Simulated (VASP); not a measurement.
Method: PBE GGA with D3 dispersion (Becke-Johnson damping), VASP's PBE PAW potentials (set 64) (plane waves; VASP).

Input for VASP

File POSCAR:
```
C on Al
1
    4.9200000000     0.0000000000     0.0000000000
   -2.4600000000     4.2608450000     0.0000000000
    0.0000000000     0.0000000000    24.9148060000
Al C
12 8
Direct
  0.0000000000   0.0000000000   0.3010260000
  0.3333330000   0.0000000000   0.3948760000
  0.3333330000   0.3333330000   0.4887270000
  0.0000000000   0.0000000000   0.5825780000
  0.3333330000   0.6666670000   0.3010260000
  0.6666670000   0.6666670000   0.3948760000
  0.6666670000   0.0000000000   0.4887270000
  0.3333330000   0.6666670000   0.5825780000
  0.6666670000   0.3333330000   0.3010260000
  0.0000000000   0.3333330000   0.3948760000
  0.0000000000   0.6666670000   0.4887270000
  0.6666670000   0.3333330000   0.5825780000
  0.5000000000   0.5000000000   0.6989740000
  0.3333330000   0.6666670000   0.6989740000
  0.5000000000   0.0000000000   0.6989740000
  0.3333330000   0.1666670000   0.6989740000
  1.0000000000   0.5000000000   0.6989740000
  0.8333330000   0.6666670000   0.6989740000
  0.0000000000   0.0000000000   0.6989740000
  0.8333330000   0.1666670000   0.6989740000
```

**KPOINTS**
```
kpoints
0
gamma
  6 6 1
0 0 0
```

**INCAR**
```
# general
SYSTEM   =  C on Al
PREC     =  Normal
ENCUT    =  450
LREAL    =  Auto
LASPH    =  .TRUE.
SYMPREC  =  1E-4

# electronic loop
EDIFF    =  1E-5
NELM     =  100
NELMIN   =  4
ALGO     =  Normal

# smearing
ISMEAR   =  1
SIGMA    =  0.1

# functional
GGA      =  PE
IVDW     =  12

# ions
IBRION   =  2
NSW      =  70
ISIF     =  2
EDIFFG   =  -0.03

# output
LWAVE    =  .TRUE.
LCHARG   =  .FALSE.

# other
LDIPOL   =  .TRUE.
IDIPOL   =  3
DIPOL    =  0.5 0.5 0.5
```

POTCAR, in this order: Al C (PBE.64 set). Program: vasp_std.

Output

OUTCAR:
```
 ion  position               nearest neighbor table
   1  0.000  0.000  0.301-   5 2.84   9 2.84   9 2.84   5 2.84   9 2.84   5 2.84   2 2.86   6 2.86
                            10 2.86
   2  0.333  0.000  0.395-  10 2.84   6 2.84  10 2.84   6 2.84  10 2.84   6 2.84   1 2.86   5 2.86
                             9 2.86   3 2.86  11 2.86   7 2.86
   3  0.333  0.333  0.489-   7 2.84  11 2.84   7 2.84  11 2.84  11 2.84   7 2.84  10 2.86   4 2.86
                             2 2.86  12 2.86   8 2.86   6 2.86
   4  0.000  0.000  0.583-   8 2.84  12 2.84  12 2.84   8 2.84  12 2.84   8 2.84   7 2.86  11 2.86
                             3 2.86
   5  0.333  0.667  0.301-   1 2.84   9 2.84   9 2.84   1 2.84   1 2.84   9 2.84   2 2.86  10 2.86
                             6 2.86
   6  0.667  0.667  0.395-   2 2.84  10 2.84   2 2.84  10 2.84  10 2.84   2 2.84   1 2.86   5 2.86
                             9 2.86  11 2.86   7 2.86   3 2.86
   7  0.667  0.000  0.489-   3 2.84  11 2.84   3 2.84  11 2.84   3 2.84  11 2.84   4 2.86  12 2.86
                            10 2.86   6 2.86   8 2.86   2 2.86
   8  0.333  0.667  0.583-   4 2.84  12 2.84  12 2.84   4 2.84   4 2.84  12 2.84  11 2.86   7 2.86
                             3 2.86
   9  0.667  0.333  0.301-   1 2.84   5 2.84   5 2.84   1 2.84   1 2.84   5 2.84  10 2.86   2 2.86
                             6 2.86
  10  0.000  0.333  0.395-   2 2.84   6 2.84   2 2.84   6 2.84   6 2.84   2 2.84   9 2.86   1 2.86
                             5 2.86   3 2.86   7 2.86  11 2.86
  11  0.000  0.667  0.489-   7 2.84   3 2.84   7 2.84   3 2.84   3 2.84   7 2.84   6 2.86   8 2.86
                             4 2.86   2 2.86  12 2.86  10 2.86
  12  0.667  0.333  0.583-   4 2.84   8 2.84   8 2.84   4 2.84   4 2.84   8 2.84   7 2.86  11 2.86
                             3 2.86
  13  0.500  0.500  0.699-  18 1.42  16 1.42  14 1.42
  14  0.333  0.667  0.699-  17 1.42  15 1.42  13 1.42
  15  0.500  0.000  0.699-  20 1.42  14 1.42  16 1.42
  16  0.333  0.167  0.699-  19 1.42  13 1.42  15 1.42
  17  0.000  0.500  0.699-  14 1.42  20 1.42  18 1.42
  18  0.833  0.667  0.699-  13 1.42  19 1.42  17 1.42
  19  0.000  0.000  0.699-  16 1.42  18 1.42  20 1.42
  20  0.833  0.167  0.699-  15 1.42  17 1.42  19 1.42
  LATTYP: Found a hexagonal cell.
 ALAT       =     4.9200000000
 C/A-ratio  =     5.0639849593
 Subroutine PRICEL returns:
 Original cell was already a primitive cell.
 Subroutine GETGRP returns: Found  6 space group operations
The static configuration has the point symmetry C_3 .
...
```

OSZICAR:
```
...
DAV:   3    -0.116277576495E+03   -0.93573E-03   -0.10369E-02   802   0.345E-01    0.118E-01
DAV:   4    -0.116276526241E+03    0.10503E-02   -0.11124E-02   833   0.319E-01    0.538E-02
DAV:   5    -0.116276368177E+03    0.15806E-03   -0.10733E-03   749   0.116E-01    0.205E-02
DAV:   6    -0.116276382034E+03   -0.13857E-04   -0.17971E-04   964   0.489E-02    0.148E-02
DAV:   7    -0.116276382920E+03   -0.88576E-06   -0.82692E-06   445   0.140E-02
  59 F= -.12065705E+03 E0= -.12065871E+03  d E =-.161225E-02
       N       E                     dE             d eps       ncg     rms          rms(c)
DAV:   1    -0.116272549431E+03    0.38326E-02   -0.49266E-01   630   0.300E+00    0.123E-01
DAV:   2    -0.116273079642E+03   -0.53021E-03   -0.96482E-03   708   0.420E-01    0.905E-02
DAV:   3    -0.116273426617E+03   -0.34697E-03   -0.35803E-03   762   0.210E-01    0.700E-02
DAV:   4    -0.116273093200E+03    0.33342E-03   -0.44288E-03   745   0.203E-01    0.333E-02
DAV:   5    -0.116273005071E+03    0.88129E-04   -0.49917E-04   730   0.758E-02    0.121E-02
DAV:   6    -0.116273010568E+03   -0.54973E-05   -0.78381E-05   884   0.323E-02
  60 F= -.12065780E+03 E0= -.12065937E+03  d E =-.236442E-02
       N       E                     dE             d eps       ncg     rms          rms(c)
DAV:   1    -0.116273449135E+03   -0.44406E-03   -0.36857E-03   630   0.258E-01    0.105E-02
DAV:   2    -0.116273452576E+03   -0.34409E-05   -0.65523E-05   712   0.344E-02    0.774E-03
DAV:   3    -0.116273452117E+03    0.45921E-06   -0.48321E-06   385   0.115E-02    0.233E-03
DAV:   4    -0.116273453720E+03   -0.16038E-05   -0.96095E-06   435   0.110E-02
  61 F= -.12065805E+03 E0= -.12065962E+03  d E =-.247935E-03
       N       E                     dE             d eps       ncg     rms          rms(c)
DAV:   1    -0.116274700290E+03   -0.12482E-02   -0.33762E-02   630   0.778E-01    0.307E-02
DAV:   2    -0.116274738203E+03   -0.37913E-04   -0.64823E-04   722   0.107E-01    0.231E-02
DAV:   3    -0.116274763711E+03   -0.25508E-04   -0.26220E-04   671   0.561E-02    0.187E-02
DAV:   4    -0.116274735040E+03    0.28672E-04   -0.28130E-04   528   0.513E-02    0.696E-03
DAV:   5    -0.116274732065E+03    0.29742E-05   -0.26967E-05   522   0.196E-02
  62 F= -.12065874E+03 E0= -.12066030E+03  d E =-.940419E-03
       N       E                     dE             d eps       ncg     rms          rms(c)
DAV:   1    -0.116276959146E+03   -0.22241E-02   -0.13519E-01   630   0.155E+00    0.612E-02
DAV:   2    -0.116277104652E+03   -0.14551E-03   -0.25589E-03   707   0.214E-01    0.464E-02
DAV:   3    -0.116277210024E+03   -0.10537E-03   -0.10806E-03   807   0.113E-01    0.380E-02
DAV:   4    -0.116277091636E+03    0.11839E-03   -0.11297E-03   760   0.103E-01    0.133E-02
DAV:   5    -0.116277079981E+03    0.11655E-04   -0.10159E-04   706   0.358E-02    0.614E-03
DAV:   6    -0.116277081174E+03   -0.11925E-05   -0.13806E-05   549   0.134E-02
  63 F= -.12065992E+03 E0= -.12066145E+03  d E =-.211830E-02
       N       E                     dE             d eps       ncg     rms          rms(c)
DAV:   1    -0.116280580729E+03   -0.35007E-02   -0.54050E-01   630   0.311E+00    0.123E-01
DAV:   2    -0.116281159339E+03   -0.57861E-03   -0.10350E-02   707   0.429E-01    0.936E-02
DAV:   3    -0.116281584262E+03   -0.42492E-03   -0.44060E-03   815   0.229E-01    0.767E-02
DAV:   4    -0.116281099416E+03    0.48485E-03   -0.45254E-03   779   0.206E-01    0.264E-02
DAV:   5    -0.116281055364E+03    0.44053E-04   -0.40029E-04   738   0.711E-02    0.126E-02
DAV:   6    -0.116281061005E+03   -0.56413E-05   -0.63383E-05   863   0.260E-02
  64 F= -.12066156E+03 E0= -.12066305E+03  d E =-.375620E-02
       N       E                     dE             d eps       ncg     rms          rms(c)
DAV:   1    -0.116283997188E+03   -0.29418E-02   -0.21613E+00   630   0.621E+00    0.250E-01
DAV:   2    -0.116286337703E+03   -0.23405E-02   -0.41191E-02   712   0.856E-01    0.187E-01
DAV:   3    -0.116288006614E+03   -0.16689E-02   -0.17339E-02   815   0.455E-01    0.153E-01
DAV:   4    -0.116286061676E+03    0.19449E-02   -0.17477E-02   819   0.405E-01    0.570E-02
DAV:   5    -0.116285886888E+03    0.17479E-03   -0.15378E-03   757   0.138E-01    0.257E-02
DAV:   6    -0.116285911349E+03   -0.24461E-04   -0.26008E-04   967   0.521E-02    0.198E-02
DAV:   7    -0.116285912472E+03   -0.11231E-05   -0.16825E-05   514   0.191E-02
  65 F= -.12066173E+03 E0= -.12066314E+03  d E =-.392673E-02
       N       E                     dE             d eps       ncg     rms          rms(c)
DAV:   1    -0.116283884666E+03    0.20267E-02   -0.41788E-01   630   0.274E+00    0.108E-01
DAV:   2    -0.116284316317E+03   -0.43165E-03   -0.78935E-03   707   0.375E-01    0.813E-02
DAV:   3    -0.116284670933E+03   -0.35462E-03   -0.34180E-03   802   0.203E-01    0.664E-02
DAV:   4    -0.116284292389E+03    0.37854E-03   -0.36330E-03   790   0.184E-01    0.216E-02
DAV:   5    -0.116284253790E+03    0.38599E-04   -0.30641E-04   717   0.618E-02    0.107E-02
DAV:   6    -0.116284257638E+03   -0.38482E-05   -0.45542E-05   839   0.223E-02
  66 F= -.12066213E+03 E0= -.12066357E+03  d E =-.433170E-02
       N       E                     dE             d eps       ncg     rms          rms(c)
DAV:   1    -0.116285372050E+03   -0.11183E-02   -0.43299E-02   630   0.875E-01    0.361E-02
DAV:   2    -0.116285420641E+03   -0.48591E-04   -0.88175E-04   758   0.123E-01    0.274E-02
DAV:   3    -0.116285454670E+03   -0.34029E-04   -0.40187E-04   757   0.696E-02    0.229E-02
DAV:   4    -0.116285410145E+03    0.44525E-04   -0.39007E-04   702   0.636E-02    0.812E-03
DAV:   5    -0.116285406256E+03    0.38891E-05   -0.33142E-05   525   0.224E-02
  67 F= -.12066273E+03 E0= -.12066417E+03  d E =-.594596E-03
       N       E                     dE             d eps       ncg     rms          rms(c)
DAV:   1    -0.116286979092E+03   -0.15689E-02   -0.20811E-01   630   0.191E+00    0.812E-02
DAV:   2    -0.116287227702E+03   -0.24861E-03   -0.43181E-03   770   0.273E-01    0.619E-02
DAV:   3    -0.116287393937E+03   -0.16624E-03   -0.19187E-03   792   0.152E-01    0.511E-02
DAV:   4    -0.116287186211E+03    0.20773E-03   -0.19165E-03   739   0.140E-01    0.191E-02
DAV:   5    -0.116287163795E+03    0.22416E-04   -0.17756E-04   722   0.505E-02    0.891E-03
DAV:   6    -0.116287165556E+03   -0.17610E-05   -0.24237E-05   610   0.197E-02
  68 F= -.12066327E+03 E0= -.12066472E+03  d E =-.114159E-02
       N       E                     dE             d eps       ncg     rms          rms(c)
DAV:   1    -0.116288455248E+03   -0.12915E-02   -0.56067E-02   630   0.996E-01    0.389E-02
DAV:   2    -0.116288522257E+03   -0.67009E-04   -0.11018E-03   678   0.139E-01    0.307E-02
DAV:   3    -0.116288559788E+03   -0.37532E-04   -0.46818E-04   733   0.741E-02    0.261E-02
DAV:   4    -0.116288512153E+03    0.47635E-04   -0.41905E-04   710   0.653E-02    0.754E-03
DAV:   5    -0.116288508932E+03    0.32211E-05   -0.37134E-05   578   0.234E-02
  69 F= -.12066401E+03 E0= -.12066546E+03  d E =-.731104E-03
       N       E                     dE             d eps       ncg     rms          rms(c)
DAV:   1    -0.116291760055E+03   -0.32479E-02   -0.50396E-01   630   0.297E+00    0.118E-01
DAV:   2    -0.116292333886E+03   -0.57383E-03   -0.96943E-03   655   0.411E-01    0.910E-02
DAV:   3    -0.116292679144E+03   -0.34526E-03   -0.45081E-03   810   0.227E-01    0.792E-02
DAV:   4    -0.116292222114E+03    0.45703E-03   -0.36410E-03   729   0.193E-01    0.224E-02
DAV:   5    -0.116292202699E+03    0.19415E-04   -0.30099E-04   746   0.664E-02    0.107E-02
DAV:   6    -0.116292207608E+03   -0.49090E-05   -0.52292E-05   853   0.249E-02
  70 F= -.12066587E+03 E0= -.12066737E+03  d E =-.259249E-02
```

File OUTCAR:
```
------------------------ aborting loop because EDIFF is reached ----------------------------------------
 Edisp (eV)   -4.37366
  FORCE on cell =-STRESS in cart. coord.  units (eV):
  Direction    XX          YY          ZZ          XY          YZ          ZX
  --------------------------------------------------------------------------------------
  Total      -1.76708    -1.76708     0.15593     0.00000     0.00000    -0.00000
  in kB      -5.42062    -5.42062     0.47831     0.00000     0.00000    -0.00000
  external pressure =       -3.45 kB  Pullay stress =        0.00 kB
  volume of cell :      522.30
      direct lattice vectors                 reciprocal lattice vectors
     4.920000000  0.000000000  0.000000000     0.203252033  0.117347615  0.000000000
    -2.460000000  4.260845000  0.000000000     0.000000000  0.234695231  0.000000000
     0.000000000  0.000000000 24.914806000     0.000000000  0.000000000  0.040136777
 POSITION                                       TOTAL-FORCE (eV/Angst)
 -----------------------------------------------------------------------------------
      0.00000      0.00000      7.43205         0.000000      0.000000      0.023569
     -0.82255      4.25643      9.75439         0.016565      0.028692     -0.041201
      0.82101      1.42028     11.97493        -0.025936      0.000000      0.005987
      0.00000      0.00000     14.28622         0.000000      0.000000     -0.056722
     -0.00000      2.84056      7.43205         0.000000      0.000000      0.023569
      1.63745      2.84498      9.75439         0.016565     -0.028692     -0.041201
      3.27950      0.00088     11.97493         0.012968     -0.022461      0.005987
     -0.00000      2.84056     14.28622         0.000000      0.000000     -0.056722
      2.46000      1.42028      7.43502         0.000000      0.000000      0.036686
     -0.81490      1.42028      9.75439        -0.033131      0.000000     -0.041201
      3.27949      2.83969     11.97493         0.012968      0.022461      0.005987
      2.46000      1.42028     14.25673         0.000000      0.000000      0.017193
      1.23004      2.13056     17.63709         0.028659     -0.042565      0.022704
     -0.00000      2.84056     17.63423         0.000000      0.000000     -0.009079
     -0.00014      4.26081     17.63709         0.022533      0.046102      0.022704
      1.23004      0.71001     17.63709         0.028659      0.042565      0.022704
     -1.22990      2.13032     17.63709        -0.051192     -0.003537      0.022704
      2.45986      2.84060     17.63709         0.022533     -0.046102      0.022704
      0.00000      0.00000     17.63423         0.000000      0.000000     -0.009079
      3.69009      0.71025     17.63709        -0.051192      0.003537      0.022704
 -----------------------------------------------------------------------------------
    total drift:                                0.001862     -0.001078     -0.004352
  FREE ENERGIE OF THE ION-ELECTRON SYSTEM (eV)
  ---------------------------------------------------
  free  energy   TOTEN  =      -120.6658670072 eV

  energy  without entropy=     -120.6703768396  energy(sigma->0) =     -120.66737028
```
(Selected blocks of OUTCAR.)

File CONTCAR:
```
C on Al
   1.00000000000000
     4.9199999999999999    0.0000000000000000    0.0000000000000000
    -2.4600000000000000    4.2608449999999998    0.0000000000000000
     0.0000000000000000    0.0000000000000000   24.9148059999999987
  Al              C
    12     8
Direct
     0.0000000000000000    0.0000000000000000    0.2982983467650184
     0.3322960057196216    0.9989630057196186    0.3915098826320484
     0.3335385877113568    0.3333330000000032    0.4806349508264873
     0.0000000000000000    0.0000000000000000    0.5734028090186976
     0.3333330000000032    0.6666669999999968    0.2982983467650184
     0.6666669999999968    0.6677039942803782    0.3915098826320484
     0.6666669999999968    0.0002055877113538    0.4806349508264873
     0.3333330000000032    0.6666669999999968    0.5734028090186976
     0.6666669999999968    0.3333330000000032    0.2984178073697607
     0.0010369942803813    0.3333330000000032    0.3915098826320484
     0.9997944122886463    0.6664614122886430    0.4806349508264873
     0.6666669999999968    0.3333330000000032    0.5722192390095118
     0.5000244041729057    0.5000319211352047    0.7078960905489811
     0.3333330000000032    0.6666669999999968    0.7077812991918878
     0.4999680788647948    0.9999924830377012    0.7078960905489811
     0.3333254830377041    0.1666350788647921    0.7078960905489811
     0.0000075169622990    0.4999755958270942    0.7078960905489811
     0.8333085958270977    0.6666745169622962    0.7078960905489811
     0.0000000000000000    0.0000000000000000    0.7077812991918878
     0.8333649211352084    0.1666914041729025    0.7078960905489811
```

**stdout**
```
...
DAV:   5    -0.116285406256E+03    0.38891E-05   -0.33142E-05   525   0.224E-02
  67 F= -.12066273E+03 E0= -.12066417E+03  d E =-.594596E-03
 trial-energy change:   -0.000595  1 .order   -0.000589   -0.000699   -0.000479
 step:   0.4758(harm=  0.4758)  dis= 0.00433  next Energy=  -120.663244 (dE=-0.111E-02)
 bond charge predicted
       N       E                     dE             d eps       ncg     rms          rms(c)
DAV:   1    -0.116286979092E+03   -0.15689E-02   -0.20811E-01   630   0.191E+00    0.812E-02
DAV:   2    -0.116287227702E+03   -0.24861E-03   -0.43181E-03   770   0.273E-01    0.619E-02
DAV:   3    -0.116287393937E+03   -0.16624E-03   -0.19187E-03   792   0.152E-01    0.511E-02
DAV:   4    -0.116287186211E+03    0.20773E-03   -0.19165E-03   739   0.140E-01    0.191E-02
DAV:   5    -0.116287163795E+03    0.22416E-04   -0.17756E-04   722   0.505E-02    0.891E-03
DAV:   6    -0.116287165556E+03   -0.17610E-05   -0.24237E-05   610   0.197E-02
  68 F= -.12066327E+03 E0= -.12066472E+03  d E =-.114159E-02
 curvature:  -1.20 expect dE=-0.428E-02 dE for cont linesearch -0.119E-06
 trial: gam= 0.74322 g(F)=  0.355E-02 g(S)=  0.000E+00 ort =-0.483E-04 (trialstep = 0.215E+00)
 search vector abs. value=  0.165E-01
 bond charge predicted
       N       E                     dE             d eps       ncg     rms          rms(c)
DAV:   1    -0.116288455248E+03   -0.12915E-02   -0.56067E-02   630   0.996E-01    0.389E-02
DAV:   2    -0.116288522257E+03   -0.67009E-04   -0.11018E-03   678   0.139E-01    0.307E-02
DAV:   3    -0.116288559788E+03   -0.37532E-04   -0.46818E-04   733   0.741E-02    0.261E-02
DAV:   4    -0.116288512153E+03    0.47635E-04   -0.41905E-04   710   0.653E-02    0.754E-03
DAV:   5    -0.116288508932E+03    0.32211E-05   -0.37134E-05   578   0.234E-02
  69 F= -.12066401E+03 E0= -.12066546E+03  d E =-.731104E-03
 ZBRENT: can't locate minimum, use default step
 trial-energy change:   -0.000731  1 .order   -0.000725   -0.000756   -0.000695
 step:   0.8594(harm=  2.6842)  dis= 0.00678  next Energy=  -120.667995 (dE=-0.472E-02)
 bond charge predicted
       N       E                     dE             d eps       ncg     rms          rms(c)
DAV:   1    -0.116291760055E+03   -0.32479E-02   -0.50396E-01   630   0.297E+00    0.118E-01
DAV:   2    -0.116292333886E+03   -0.57383E-03   -0.96943E-03   655   0.411E-01    0.910E-02
DAV:   3    -0.116292679144E+03   -0.34526E-03   -0.45081E-03   810   0.227E-01    0.792E-02
DAV:   4    -0.116292222114E+03    0.45703E-03   -0.36410E-03   729   0.193E-01    0.224E-02
DAV:   5    -0.116292202699E+03    0.19415E-04   -0.30099E-04   746   0.664E-02    0.107E-02
DAV:   6    -0.116292207608E+03   -0.49090E-05   -0.52292E-05   853   0.249E-02
  70 F= -.12066587E+03 E0= -.12066737E+03  d E =-.259249E-02
 curvature:  -2.87 expect dE=-0.536E-02 dE for cont linesearch -0.100E-02
 ZBRENT: increasing intervall
 opt :   2.1485  next Energy=  -120.667900 (dE=-0.463E-02)
 writing wavefunctions
```

The run did not converge; its last values are not results.

The run did not end as a converged relaxation. It used up its 70 steps with forces still above 0.03 eV/Å. The cell was held fixed (ISIF = 2) and only the atoms moved.

The cell is a stack of two materials on one in-plane lattice.
